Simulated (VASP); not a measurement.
# LaRu2 (P4/mmm) in VASP: further runs

Runs on LaRu2. Level: PBE. Tasks: single point, relaxation of cell and atoms.

All numbers are computed with VASP 6.6.1; they aren't measurements. Logs are shortened: lines on timing, memory, paths and dates and some standing lists are left out, and cuts for length are marked.

### 1 The cell of the first run

Symmetry: P4/mmm, No. 123, tetragonal system. The conventional cell has a = 3.998 Å, b = 3.998 Å, c = 4.668 Å, α = 90.00°, β = 90.00°, γ = 90.00°. Within 4.0 Å of La (site symmetry 4/mmm) lie 8 Ru at 3.06 Å and 4 La at 4.00 Å. Within 3.1 Å of Ru (site symmetry 4mm) lie 2 Ru at 2.32 to 2.34 Å and 4 La at 3.06 Å.

The cell was generated, and may not be a known phase.

### 2 Single point, PBE

INCAR reads:

```
SYSTEM = LaRu2
PREC = Accurate
ENCUT = 520
EDIFF = 1E-6
ISMEAR = 0
SIGMA = 0.1
LREAL = .False.
LASPH = .True.
NELM = 100
ALGO = Normal
ISIF = 2
LWAVE = .False.
LCHARG = .False.
GGA = PE
NBANDS = 26
```

KPOINTS reads:

```
Automatic mesh
0
Gamma
  12 12 10
  0 0 0
```

POSCAR reads:

```
LaRu2
1.0
    3.9975893250      0.0000000000      0.0000000000
    0.0000000000      3.9975893250      0.0000000000
    0.0000000000      0.0000000000      4.6677387526
La Ru
1 2
Direct
    0.0000000000      0.0000000000      0.0000000000
    0.5000000000      0.5000000000      0.2510692435
    0.5000000000      0.5000000000      0.7489307565
```

Potentials or basis: VASP PAW PBE potentials, release 64 (La, Ru_pv).

Command:

```bash
$ cat potpaw_PBE.64/La/POTCAR potpaw_PBE.64/Ru_pv/POTCAR > POTCAR
$ mpirun -np 1 vasp_std > vasp.out
```

OUTCAR:

```text
SYSTEM = LaRu2
   PREC = Accurate
   ENCUT = 520
   EDIFF = 1E-6
   ISMEAR = 0
   LREAL = .False.
   LASPH = .True.
   NELM = 100
   ISIF = 2
   GGA = PE

 ion  position               nearest neighbor table
   1  0.000  0.000  0.000-   2 3.06   3 3.06   2 3.06   3 3.06   2 3.06   3 3.06   2 3.06   3 3.06

   2  0.500  0.500  0.251-   3 2.32   3 2.34   1 3.06   1 3.06   1 3.06   1 3.06
   3  0.500  0.500  0.749-   2 2.32   2 2.34   1 3.06   1 3.06   1 3.06   1 3.06

  LATTYP: Found a simple tetragonal cell.
 ALAT       =     3.9975893250
 C/A-ratio  =     1.1676383873

  Lattice vectors:

 A1 = (   3.9975893250,   0.0000000000,   0.0000000000)
 A2 = (   0.0000000000,   3.9975893250,   0.0000000000)
 A3 = (   0.0000000000,   0.0000000000,   4.6677387526)

Analysis of symmetry for initial positions (statically):
=====================================================================
 Subroutine PRICEL returns:
 Original cell was already a primitive cell.

 Routine SETGRP: Setting up the symmetry group for a
 simple tetragonal supercell.

 Subroutine GETGRP returns: Found 16 space group operations
 (whereof 16 operations were pure point group operations)
 out of a pool of 16 trial point group operations.

The static configuration has the point symmetry D_4h.

Analysis of symmetry for dynamics (positions and initial velocities):
=====================================================================
 Subroutine PRICEL returns:
 Original cell was already a primitive cell.

 Routine SETGRP: Setting up the symmetry group for a
 simple tetragonal supercell.

 Subroutine GETGRP returns: Found 16 space group operations
 (whereof 16 operations were pure point group operations)
 out of a pool of 16 trial point group operations.

The dynamic configuration has the point symmetry D_4h.

 Subroutine INISYM returns: Found 16 space group operations
 (whereof 16 operations are pure point group operations),
 and found     1 'primitive' translations

----------------------------------------------------------------------------------------

                                     Primitive cell

  volume of cell :      74.5938

  direct lattice vectors                    reciprocal lattice vectors
     3.997589325  0.000000000  0.000000000     0.250150758  0.000000000  0.000000000
     0.000000000  3.997589325  0.000000000     0.000000000  0.250150758  0.000000000
     0.000000000  0.000000000  4.667738753     0.000000000  0.000000000  0.214236497

  length of vectors
     3.997589325  3.997589325  4.667738753     0.250150758  0.250150758  0.214236497

  position of ions in fractional coordinates (direct lattice)
     0.000000000  0.000000000  0.000000000
     0.500000000  0.500000000  0.251069243
     0.500000000  0.500000000  0.748930757

  ion indices of the primitive-cell ions
   primitive index   ion index
                 1           1
                 2           2
                 3           3

----------------------------------------------------------------------------------------

 KPOINTS: Automatic mesh

Automatic generation of k-mesh.
 Grid dimensions read from file:
 generate k-points for:   12   12   10

 Generating k-lattice:

  Cartesian coordinates                     Fractional coordinates (reciprocal lattice)
     0.020845897  0.000000000  0.000000000     0.083333333  0.000000000  0.000000000
     0.000000000  0.020845897  0.000000000     0.000000000  0.083333333  0.000000000
     0.000000000  0.000000000  0.021423650     0.000000000  0.000000000  0.100000000

  Length of vectors
     0.020845897  0.020845897  0.021423650

  Shift w.r.t. Gamma in fractional coordinates (k-lattice)
     0.000000000  0.000000000  0.000000000

 Subroutine IBZKPT returns following result:
 ===========================================

 Found    168 irreducible k-points:

 Following reciprocal coordinates:
            Coordinates               Weight
  0.000000  0.000000  0.000000      1.000000
  0.083333  0.000000  0.000000      4.000000
  0.166667  0.000000  0.000000      4.000000
  0.250000  0.000000  0.000000      4.000000
  0.333333  0.000000  0.000000      4.000000
  0.416667  0.000000  0.000000      4.000000
[... 16 lines left out ...]
  0.333333  0.333333  0.000000      4.000000
  0.416667  0.333333  0.000000      8.000000
 [... further k-points ...]
   k-points           NKPTS =    168   k-points in BZ     NKDIM =    168   number of bands    NBANDS=     26
   number of dos      NEDOS =    301   number of ions     NIONS =      3
   total plane-waves  NPLWV =  32400
   dimension x,y,z NGX =    30 NGY =   30 NGZ =   36
   dimension x,y,z NGXF=    60 NGYF=   60 NGZF=   72
   ions per type =               1   2
   NGX,Y,Z   is equivalent  to a cutoff of  12.48, 12.48, 12.82 a.u.
   NGXF,Y,Z  is equivalent  to a cutoff of  24.95, 24.95, 25.64 a.u.
 SYSTEM =  LaRu2
   PREC   = accura    normal or accurate (medium, high low for compatibility)
[... 54 lines left out ...]

  energy without entropy =      -21.04643871  energy(sigma->0) =      -21.06020777

 E-fermi :   7.4540     XC(G=0): -10.5979

 val. band max:        7.4536951914   @ k =   0.2500   0.0000   0.3000
 cond. band min:       7.4540833572   @ k =   0.3333   0.0000   0.5000
 fundamental gap:      0.0003881658
 Fermi energy:         7.4540311250

 k-point     1 :       0.0000    0.0000    0.0000
  band No.  band energies     occupation
      1     -36.0437      2.00000
      2     -34.5403      2.00000
      3     -34.5403      2.00000
      4     -34.3019      2.00000
      5     -34.3019      2.00000
      6     -34.1241      2.00000
[... 18 lines left out ...]
     25      10.6117      0.00000
     26      10.6942      0.00000

 k-point     2 :       0.0833    0.0000    0.0000
  band No.  band energies     occupation
      1     -36.0436      2.00000
      2     -34.5409      2.00000
      3     -34.5402      2.00000
      4     -34.3023      2.00000
      5     -34.3019      2.00000
      6     -34.1241      2.00000
[... 18 lines left out ...]
     25      10.6197      0.00000
     26      10.6706      0.00000

 k-point     3 :       0.1667    0.0000    0.0000
  band No.  band energies     occupation
      1     -36.0434      2.00000
      2     -34.5426      2.00000
      3     -34.5400      2.00000
      4     -34.3033      2.00000
      5     -34.3018      2.00000
      6     -34.1240      2.00000
[... 18 lines left out ...]
     25      10.5186      0.00000
     26      10.5964      0.00000

 k-point     4 :       0.2500    0.0000    0.0000
  band No.  band energies     occupation
      1     -36.0432      2.00000
      2     -34.5449      2.00000
      3     -34.5397      2.00000
      4     -34.3046      2.00000
      5     -34.3018      2.00000
      6     -34.1240      2.00000
[... 18 lines left out ...]
     25      10.4361      0.00000
     26      10.5819      0.00000

 k-point     5 :       0.3333    0.0000    0.0000
  band No.  band energies     occupation
      1     -36.0429      2.00000
      2     -34.5472      2.00000
      3     -34.5395      2.00000
      4     -34.3059      2.00000
      5     -34.3017      2.00000
      6     -34.1239      2.00000
[... 18 lines left out ...]
     25      10.3331      0.00000
     26      10.5405      0.00000

 k-point     6 :       0.4167    0.0000    0.0000
  band No.  band energies     occupation
      1     -36.0427      2.00000
      2     -34.5489      2.00000
      3     -34.5393      2.00000
      4     -34.3068      2.00000
      5     -34.3016      2.00000
      6     -34.1239      2.00000
[... 427 lines left out ...]
 k-point    21 :       0.4167    0.2500    0.0000
  band No.  band energies     occupation
      1     -36.0422      2.00000
      2     -34.5477      2.00000
      3     -34.5432      2.00000
      4     -34.3065      2.00000
      5     -34.3041      2.00000
      6     -34.1239      2.00000
[... 18 lines left out ...]
     25      10.2941      0.00000
     26      10.4884      0.00000

 k-point    22 :       0.5000    0.2500    0.0000
  band No.  band energies     occupation
      1     -36.0422      2.00000
      2     -34.5483      2.00000
      3     -34.5431      2.00000
      4     -34.3069      2.00000
      5     -34.3040      2.00000
      6     -34.1238      2.00000
[... 18 lines left out ...]
     25      10.2400      0.00000
     26      10.4847      0.00000

 k-point    23 :       0.3333    0.3333    0.0000
  band No.  band energies     occupation
      1     -36.0422      2.00000
      2     -34.5459      2.00000
      3     -34.5453      2.00000
      4     -34.3055      2.00000
      5     -34.3054      2.00000
      6     -34.1238      2.00000
[... 18 lines left out ...]
     25      10.1341      0.00000
     26      10.4201      0.00000

 k-point    24 :       0.4167    0.3333    0.0000
  band No.  band energies     occupation
      1     -36.0420      2.00000
      2     -34.5471      2.00000
      3     -34.5452      2.00000
      4     -34.3063      2.00000
      5     -34.3053      2.00000
      6     -34.1238      2.00000
[... 18 lines left out ...]
     25      10.0157      0.00000
     26      10.4149      0.00000

 [... further k-points ...]
[... 5 lines left out ...]
  --------------------------------------------------------------------------------------
  -------------------------------------------------------------------------------------
  Total        0.0030142      0.0030142      0.1530298      0.0000000      0.0000000      0.0000000
  in kB        0.0647404      0.0647404      3.2868792      0.0000000      0.0000000      0.0000000
  external PRESSURE =       1.1387867 kB  Pullay stress =       0.0000000 kB

 VOLUME and BASIS-vectors are now :
 -----------------------------------------------------------------------------
  energy-cutoff  :      520.00
  volume of cell :       74.59
      direct lattice vectors                 reciprocal lattice vectors
     3.997589325  0.000000000  0.000000000     0.250150758  0.000000000  0.000000000
     0.000000000  3.997589325  0.000000000     0.000000000  0.250150758  0.000000000
     0.000000000  0.000000000  4.667738753     0.000000000  0.000000000  0.214236497

 POSITION                                       TOTAL-FORCE (eV/Angst)
 -----------------------------------------------------------------------------------
      0.00000      0.00000      0.00000         0.000000      0.000000     -0.000000
      1.99879      1.99879      1.17193         0.000000     -0.000000     -0.015228
      1.99879      1.99879      3.49581         0.000000      0.000000      0.015228
 -----------------------------------------------------------------------------------
    total drift:                                0.000000      0.000000     -0.000000

  FREE ENERGIE OF THE ION-ELECTRON SYSTEM (eV)
  ---------------------------------------------------
  free  energy   TOTEN  =       -21.0739768176 eV

  energy  without entropy=      -21.0464387129  energy(sigma->0) =      -21.06020777
```

Wall time 5.2 min (1 thread of Intel Xeon Platinum 8375C at 2.90GHz (Ice Lake), shared host); peak memory 0.44 GiB.

Results:

```yaml
Free_energy: -21.0740 eV
Pressure: 0.1 GPa
Largest_force: 0.015 eV/Å
Band_gap_on_the_k_mesh: zero (an odd number of electrons rules out a gap without spin polarisation)
```

Forces on the atoms (eV/Å):
```
La   0.000  0.000  0.000
Ru   0.000  0.000 -0.015
Ru   0.000  0.000  0.015
```

Stress tensor (GPa, compression positive):
```
0.01 0.00 0.00
0.00 0.01 0.00
0.00 0.00 0.33
```

Levels at points of the mesh, in eV from the Fermi level:
| k point | band 15 | band 16 | band 17 | band 18 | band 19 | band 20 | band 21 | band 22 | band 23 | band 24 |
| --- | --- | --- | --- | --- | --- | --- | --- | --- | --- | --- |
| (0.00, 0.00, 0.00) | -3.32 | -2.07 | -0.76 | -0.40 | 0.12 | 0.20 | 1.72 | 1.72 | 2.98 | 2.98 |
| (0.50, 0.00, 0.00) | -1.36 | -1.15 | -1.09 | -0.95 | -0.26 | 0.49 | 1.66 | 1.71 | 2.48 | 2.56 |
| (0.50, 0.50, 0.00) | -1.77 | -0.79 | -0.22 | 0.29 | 0.98 | 1.30 | 1.30 | 1.96 | 1.96 | 2.26 |
| (0.00, 0.00, 0.50) | -1.66 | -1.65 | -1.62 | -1.62 | -1.41 | -1.41 | -1.32 | -0.96 | 2.81 | 2.81 |
| (0.50, 0.00, 0.50) | -1.67 | -1.57 | -1.35 | -1.28 | -1.07 | -0.53 | 0.13 | 1.09 | 1.99 | 2.43 |
| (0.50, 0.50, 0.50) | -1.62 | -1.45 | -1.19 | -1.14 | -1.04 | -0.33 | -0.23 | 0.64 | 0.64 | 1.33 |

Caveat: spin-orbit coupling is left out, which moves the levels of the heavy elements.

### 3 Relaxation of cell and atoms, PBE

This run uses another cell than the first one, of 25.06 Å³/atom.

INCAR reads:

```
  ALGO = Normal
  EDIFF = 1E-6
  EDIFFG = -0.01
  ENCUT = 600
  GGA = PE
  IBRION = 2
  ISIF = 3
  ISMEAR = 0
  LASPH = True
  LCHARG = False
  LREAL = False
  LWAVE = False
  NELM = 100
  NSW = 100
  PREC = Accurate
  SIGMA = 0.1
```

KPOINTS reads:

```
k-points
0
Gamma
  12 12 10
```

POSCAR reads:

```
LaRu2
1.0
    4.0135143375      0.0000000000      0.0000000000
    0.0000000000      4.0135143375      0.0000000000
    0.0000000000      0.0000000000      4.6673774397
La Ru
1 2
Direct
    0.0000000000      0.0000000000      0.0000000000
    0.5000000000      0.5000000000      0.2505061121
    0.5000000000      0.5000000000      0.7494938879
```

Potentials or basis: VASP PAW PBE potentials, release 64 (La, Ru_pv).

Command:

```bash
$ cat potpaw_PBE.64/La/POTCAR potpaw_PBE.64/Ru_pv/POTCAR > POTCAR
$ mpirun -np 1 vasp_std > vasp.out
```

It took 12 min on 1 thread of Intel Xeon Platinum 8375C at 2.90GHz (Ice Lake), shared host; peak memory 0.52 GiB.

The run converged. Its results:

| Item | Value |
| --- | --- |
| Free energy | -21.0748 eV |
| Relaxed volume | 24.86 Å³/atom |
| Relaxed cell | a = 3.995 Å, b = 3.995 Å, c = 4.674 Å, α = 90.00°, β = 90.00°, γ = 90.00° |
| Space group after relaxing (to 0.1 Å) | P4/mmm (No. 123) |
| Energy gained by relaxing | 0.3 meV/atom |
| Ionic steps | 5 |
| Pressure after relaxing | 0.0 GPa |
| Band gap on the k mesh | zero (an odd number of electrons rules out a gap without spin polarisation) |

The path:
| step | energy change (eV) | largest force (eV/Å) | pressure (GPa) | volume (Å³) |
| --- | --- | --- | --- | --- |
| 1 | 0.0000 | 0.0253 | -0.32 | 75.18 |
| 2 | -0.0007 | 0.0232 | 0.13 | 74.64 |
| 3 | -0.0007 | 0.0229 | 0.13 | 74.63 |
| 4 | -0.0009 | 0.0126 | -0.06 | 74.55 |
| 5 | -0.0010 | 0.0001 | 0.02 | 74.58 |

Final structure:
```
CELL_PARAMETERS angstrom
3.99467 0.00000 0.00000
0.00000 3.99467 0.00000
0.00000 0.00000 4.67350
ATOMIC_POSITIONS crystal
La 0.00000 0.00000 0.00000
Ru 0.50000 0.50000 0.25102
Ru 0.50000 0.50000 0.74898
```

Levels at points of the mesh, in eV from the Fermi level:
| k point | band 17 | band 18 | band 19 | band 20 | band 21 | band 22 |
| --- | --- | --- | --- | --- | --- | --- |
| (0.00, 0.00, 0.00) | -0.77 | -0.40 | 0.12 | 0.19 | 1.71 | 1.71 |
| (0.50, 0.00, 0.00) | -1.09 | -0.95 | -0.25 | 0.49 | 1.65 | 1.70 |
| (0.50, 0.50, 0.00) | -0.22 | 0.28 | 0.97 | 1.29 | 1.29 | 1.97 |
| (0.00, 0.00, 0.50) | -1.61 | -1.61 | -1.40 | -1.40 | -1.32 | -0.96 |
| (0.50, 0.00, 0.50) | -1.34 | -1.28 | -1.07 | -0.53 | 0.13 | 1.09 |
| (0.50, 0.50, 0.50) | -1.19 | -1.13 | -1.04 | -0.33 | -0.23 | 0.64 |

Caveat: spin-orbit coupling is left out, which moves the levels of the heavy elements.

### 4 Single point, PBE

This run uses another cell than the first one, of 25.06 Å³/atom.

INCAR reads:

```
SYSTEM = LaRu2
ALGO     = Normal         ! electronic algorithm
EDIFF    = 1E-6           ! SCF threshold, eV
ENCUT    = 520            ! plane-wave cutoff, eV
GGA      = PE             ! functional
ISIF     = 2              ! what is computed and relaxed
ISMEAR   = 0              ! smearing method
LASPH    = .True.         ! aspherical terms in the spheres
LCHARG   = .False.        ! write CHGCAR
LREAL    = .False.        ! projectors in reciprocal space
LWAVE    = .False.        ! write WAVECAR
NBANDS   = 26             ! bands
NELM     = 100            ! most SCF steps
PREC     = Accurate       ! precision mode
SIGMA    = 0.1            ! smearing width, eV
```

KPOINTS reads:

```
k-points
0
Gamma
  6 6 4
  0 0 0
```

POSCAR is that of step 3.

Command:

```bash
$ cat potpaw_PBE.64/La/POTCAR potpaw_PBE.64/Ru_pv/POTCAR > POTCAR
$ mpirun -np 1 vasp_std > vasp.out
```

It took 54 s on 1 thread of Intel Xeon Platinum 8375C at 2.90GHz (Ice Lake), shared host; peak memory 0.22 GiB.

The run converged. Its results:

```yaml
Free_energy: -21.0737 eV
Pressure: 0.3 GPa
Largest_force: 0.024 eV/Å
Band_gap_on_the_k_mesh: zero (an odd number of electrons rules out a gap without spin polarisation)
```

Forces on the atoms (eV/Å):
```
La   0.000  0.000  0.000
Ru   0.000  0.000 -0.024
Ru   0.000  0.000  0.024
```

Levels at points of the mesh, in eV from the Fermi level:
```
           k point  band 17  band 18  band 19  band 20  band 21  band 22
(0.00, 0.00, 0.00)    -0.78    -0.44     0.13     0.16     1.64     1.64
(0.50, 0.00, 0.00)    -1.09    -0.97    -0.32     0.43     1.58     1.63
(0.50, 0.50, 0.00)    -0.27     0.23     0.92     1.28     1.28     1.92
(0.00, 0.00, 0.50)    -1.70    -1.66    -1.47    -1.47    -1.38    -0.99
(0.50, 0.00, 0.50)    -1.41    -1.35    -1.12    -0.59     0.07     1.01
(0.50, 0.50, 0.50)    -1.25    -1.23    -1.08    -0.39    -0.29     0.65
```

Caveat: spin-orbit coupling is left out, which moves the levels of the heavy elements.

### 5 The runs side by side

```tsv
task	cell	k mesh	cutoff (eV)	gap on the mesh (eV)	pressure (GPa)	largest force (eV/Å)
single point	a = 3.998, b = 3.998, c = 4.668 Å, 3 atoms, atomic positions A	12 × 12 × 10	520	none	0.1	0.02
relaxation of cell and atoms	relaxed from a = 4.014, b = 4.014, c = 4.667 Å, 3 atoms, atomic positions B	12 × 12 × 10	600	none	0.0	-
single point	a = 4.014, b = 4.014, c = 4.667 Å, 3 atoms, atomic positions B	6 × 6 × 4	520	none	0.3	0.02
```

Alike in all rows: level PBE; potentials or basis VASP PAW PBE potentials, release 64 (La, Ru_pv); no spin polarisation; smearing gaussian 0.1 eV.

Caveats: spin-orbit coupling is left out, which moves the levels of the heavy elements.

Total energies depend on the potentials used, so only differences within one code and one set of settings carry meaning.

The gap in the log of VASP goes by the Fermi energy; the results here count the filled bands.